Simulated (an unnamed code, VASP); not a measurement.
# W (W(210) slab) in two plane-wave programs, part 2 of 2

Wanted: the spread between two codes on one cell, functional and k mesh. Of the first pair: The structure shown is the start of the unnamed-code relaxation below; VASP solves that cell, so the two are compared at the walk's first step.

VASP 6.6.1 and the unnamed code.

So far. Step 4 (Comparison): The forces differ by 63 meV/Å r.m.s., which is 10.6 % of the r.m.s. force of 0.599 eV/Å (both taken over all components). Where the cell holds vacuum, a pressure given here is an average over it and none of the material. Step 5 (unnamed code: relaxation, PBE): This is the run of step 2 again, met here at its other cell.

### Step 6. VASP: single point, PBE, relaxed atoms in a fixed cell, pair 2

Level of this step: PBE; plane waves and PAW (W) (VASP).

The same cell, functional, mesh and smearing now go to VASP, with its own data sets.

INCAR

```
SYSTEM = W
PREC = Accurate
ENCUT = 520
EDIFF = 1E-06
NELM = 120
ISMEAR = -1
SIGMA = 0.1
LREAL = Auto
ALGO = Normal
GGA = PE
NBANDS = 136
LASPH = .TRUE.
LORBIT = 11
LWAVE = .FALSE.
LCHARG = .FALSE.
ISIF = 2
GGA_COMPAT = .FALSE.
KPAR = 4
```

POSCAR

```
W
1.0
    7.1218800000      0.0000000000      0.0000000000
    0.0000000000      6.3700000000      0.0000000000
    0.0000000000      0.0000000000     27.1071900000
W
36
Direct
    0.9091400000      0.2500000000      0.2843000000
    0.1925300000      0.0000000000      0.3055800000
    0.4934600000      0.2500000000      0.3297600000
    0.7972900000      0.0000000000      0.3549100000
    0.1011400000      0.2500000000      0.3828400000
    0.4021300000      0.0000000000      0.4073900000
    0.7011400000      0.2500000000      0.4348300000
    0.0003400000      0.0000000000      0.4607200000
    0.3010700000      0.2500000000      0.4869500000
    0.5989300000      0.0000000000      0.5130500000
    0.8996600000      0.2500000000      0.5392800000
    0.1988600000      0.0000000000      0.5651700000
    0.4978700000      0.2500000000      0.5926100000
    0.7988600000      0.0000000000      0.6171600000
    0.1027100000      0.2500000000      0.6450900000
    0.4065400000      0.0000000000      0.6702400000
    0.7074700000      0.2500000000      0.6944200000
    0.9908600000      0.0000000000      0.7157000000
    0.9091400000      0.7500000000      0.2843000000
    0.1925300000      0.5000000000      0.3055800000
    0.4934600000      0.7500000000      0.3297600000
    0.7972900000      0.5000000000      0.3549100000
    0.1011400000      0.7500000000      0.3828400000
    0.4021300000      0.5000000000      0.4073900000
    0.7011400000      0.7500000000      0.4348300000
    0.0003400000      0.5000000000      0.4607200000
    0.3010700000      0.7500000000      0.4869500000
    0.5989300000      0.5000000000      0.5130500000
    0.8996600000      0.7500000000      0.5392800000
    0.1988600000      0.5000000000      0.5651700000
    0.4978700000      0.7500000000      0.5926100000
    0.7988600000      0.5000000000      0.6171600000
    0.1027100000      0.7500000000      0.6450900000
    0.4065400000      0.5000000000      0.6702400000
    0.7074700000      0.7500000000      0.6944200000
    0.9908600000      0.5000000000      0.7157000000
```

KPOINTS

```
Automatic mesh
0
Gamma
3 4 1
0 0 0
```

The projector-augmented-wave data sets are W (PBE family, release 64).

Launch:

```bash
> mpirun -np 4 vasp_std
```

Log:

```text
[... set-up lines as in an earlier step ...]
 entering main loop
       N       E                     dE             d eps       ncg     rms          rms(c)
DAV:   1     0.110286830959E+04    0.11029E+04   -0.84301E+04  1632   0.130E+03
DAV:   2    -0.305371265863E+03   -0.14082E+04   -0.13257E+04  2160   0.295E+02
DAV:   3    -0.464317155340E+03   -0.15895E+03   -0.15199E+03  2224   0.881E+01
DAV:   4    -0.476546505648E+03   -0.12229E+02   -0.11928E+02  2592   0.206E+01
[...]
DAV:  36    -0.447854114115E+03   -0.28587E-05   -0.31538E-07  1048   0.124E-03    0.359E-03
DAV:  37    -0.447854115913E+03   -0.17978E-05   -0.15776E-07  1056   0.891E-04    0.207E-03
DAV:  38    -0.447854116511E+03   -0.59740E-06   -0.79658E-08  1008   0.632E-04
   1 F= -.44785412E+03 E0= -.44740197E+03  d E =-.904285E+00
```

Parts of OUTCAR (step 6):

```text
  Total      -28.9225393    -35.3211332    -11.1050475      0.0000000      0.0000000     -0.1632930
  in kB      -37.6815204    -46.0178821    -14.4681306      0.0000000      0.0000000     -0.2127451
  external PRESSURE =     -32.7225110 kB  Pullay stress =       0.0000000 kB

 POSITION                                       TOTAL-FORCE (eV/Angst)
 -----------------------------------------------------------------------------------
      6.47479      1.59250      7.70657         0.140407      0.000000      0.317833
      1.37118      0.00000      8.28342        -0.165490      0.000000      0.139924
      3.51436      1.59250      8.93887        -0.042987      0.000000      0.176069
      5.67820      0.00000      9.62061         0.045879     -0.000000     -0.129673
      0.72031      1.59250     10.37772         0.027716      0.000000     -0.031396
      2.86392      0.00000     11.04320         0.013583      0.000000     -0.056230
      4.99343      1.59250     11.78702         0.007843      0.000000      0.018938
      0.00242      0.00000     12.48882        -0.000395     -0.000000     -0.002267
      2.14418      1.59250     13.19985         0.006813      0.000000      0.025389
      4.26551      0.00000     13.90734        -0.006813      0.000000     -0.025389
      6.40727      1.59250     14.61837         0.000395      0.000000      0.002267
      1.41626      0.00000     15.32017        -0.007843     -0.000000     -0.018938
      3.54577      1.59250     16.06399        -0.013583      0.000000      0.056230
      5.68939      0.00000     16.72947        -0.027716      0.000000      0.031396
[...]
-----------------------------------------------------------------------------------
    total drift:                                0.000005     -0.000000      0.000001

  FREE ENERGIE OF THE ION-ELECTRON SYSTEM (eV)
  ---------------------------------------------------
  free  energy   TOTEN  =      -447.8541165106 eV

  energy  without entropy=     -446.9498314285  energy(sigma->0) =     -447.40197397

[... 2 parts as in an earlier step ...]

[... 1 further part left out ...]
[key lines of the parts left out:]
E-fermi :   1.3541
```

### Step 7. Comparison

What differs besides the data sets and the points named for the pairs above, as far as they apply: the data sets hold 504 valence electrons in the unnamed code (on its default PAW (the set named soft_2) files) and 216 in VASP. Total energies have different zeros and are not compared.

Forces on 7 of the 36 atoms, those with the largest forces and the largest differences (eV/Å; atoms numbered as in POSCAR):

```
atom        unnamed x, y, z           VASP x, y, z
  W1   0.021, 0.000, -0.005    0.140, 0.000, 0.318
 W17    0.018, 0.000, 0.019   0.165, 0.000, -0.140
 W18   -0.021, 0.000, 0.005  -0.140, 0.000, -0.318
 W19   0.021, 0.000, -0.005    0.140, 0.000, 0.318
 W20  -0.018, 0.000, -0.019   -0.165, 0.000, 0.140
 W35    0.018, 0.000, 0.019   0.165, 0.000, -0.140
 W36   -0.021, 0.000, 0.005  -0.140, 0.000, -0.318
```

The forces differ by 91 meV/Å r.m.s., where the r.m.s. force is 0.008 eV/Å in the unnamed code and 0.091 eV/Å in VASP: the atoms lie near their places of rest in the unnamed code, so a percentage would say little (all taken over all components). Where the cell holds vacuum, a pressure given here is an average over it and none of the material.

### Step 8. Summary of results

```
r.m.s. force difference (single point, PBE, start cell, pair 1)                    : 11 % of the r.m.s. force
r.m.s. force difference (single point, PBE, relaxed atoms in a fixed cell, pair 2) : 91 meV/Å
```

What this shows: The r.m.s. force difference is 91 meV/Å (single point, PBE, relaxed atoms in a fixed cell, pair 2), beyond the 12 meV/Å picked in this series as the mark of a large difference. The data sets hold unlike numbers of valence electrons (504 in the unnamed code and 216 in VASP), so part of the differences may come from the potentials. What causes the difference of the single point, PBE, start cell, pair 1 pair stays open here. What causes the difference of the single point, PBE, relaxed atoms in a fixed cell, pair 2 pair stays open here. How closely two codes agree says nothing of how well the functional describes the real material.

[Lines on the potential files, build, host, timing and source positions are cut from VASP's logs without a mark.]

[Logs are printed without paths, hosts, clocks, repeated set-up lines and the standing remarks that a program may print on its own settings, such as how far it seeks lower states.]

[Hosts, paths, dates, database ids (printed as entryN), source tags and the programs' standing remarks are cut or masked in the printed files.]

[VASP runs that did not converge can be left out without a line of their own.]
